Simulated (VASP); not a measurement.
VASP runs on B₂W (space group P6/mmm) share one base input (LDA (Ceperley-Alder, Perdew-Zunger), plane waves, VASP's LDA PAW potentials (set 64)) and change the settings named in each case.

### POSCAR
```
B2W
1
    3.0200000000     0.0000000000     0.0000000000
   -1.5100000000     2.6153970000     0.0000000000
    0.0000000000     0.0000000000     3.0500000000
W B
1 2
Direct
  0.0000000000   0.0000000000   0.0000000000
  0.3333330000   0.6666670000   0.5000000000
  0.6666670000   0.3333330000   0.5000000000
```

KPOINTS:
```
Automatic mesh
0
Gamma
7 7 6
0 0 0
```

INCAR:
```
SYSTEM  =  B2W
PREC  =  Accurate; ENCUT  =  400; LREAL  =  .False.
LASPH  =  .True.
EDIFF  =  1E-6; NELM  =  100; ALGO  =  Normal
LMAXMIX  =  6
ISMEAR  =  -1; SIGMA  =  0.1
ISIF  =  2
LWAVE  =  .False.; LCHARG  =  .False.
```

POTCAR, in this order: W_sv B (LDA.64 set). Program: vasp_std.

```
change                                                                                                                          E(σ→0) (eV/atom)  pressure (GPa)  −TS (eV)
------------------------------------------------------------------------------------------------------------------------------  ----------------  --------------  --------
base run                                                                                                                                 -9.7657           23.83   -0.0315
GGA = PS, POTCAR W_sv B (PBE.64 set)                                                                                                     -9.3527             ___       ___
GGA_COMPAT = .FALSE., LNONCOLLINEAR = .TRUE., LSORBIT = .TRUE., MAGMOM = 0.0 0.0 0.0 0.0 0.0 0.0 0.0 0.0 0.0, program vasp_ncl          -10.0209             ___       ___
KPOINTS 4×4×3 Γ-centred mesh                                                                                                             -9.7283           25.29   -0.0509
```

Q: What belongs in the gaps?

A: 
- GGA_COMPAT = .FALSE., LNONCOLLINEAR = .TRUE., LSORBIT = .TRUE., MAGMOM = 0.0 0.0 0.0 0.0 0.0 0.0 0.0 0.0 0.0, program vasp_ncl, pressure (GPa): 24.45
- GGA_COMPAT = .FALSE., LNONCOLLINEAR = .TRUE., LSORBIT = .TRUE., MAGMOM = 0.0 0.0 0.0 0.0 0.0 0.0 0.0 0.0 0.0, program vasp_ncl, −TS (eV): -0.0335
- GGA = PS, POTCAR W_sv B (PBE.64 set), pressure (GPa): 30.40
- GGA = PS, POTCAR W_sv B (PBE.64 set), −TS (eV): -0.0328

Energies of different potentials or functionals have different zeros.  Unless said otherwise, spin-orbit coupling is left out, though it shifts the bands of the heavy elements here. At 400 eV the pressure can carry a Pulay error.

Left out are runs that ran out of time, are held back, or changed the cell or the kind of run, fixed moments of cells without a moment, rows past the twelfth, gaps on odd meshes, pressures of charged cells and columns that move by less than the noise.

The structure comes from a measured B2W entry of the Crystallography Open Database, whose conditions weren't checked. The cell was not relaxed at this level.
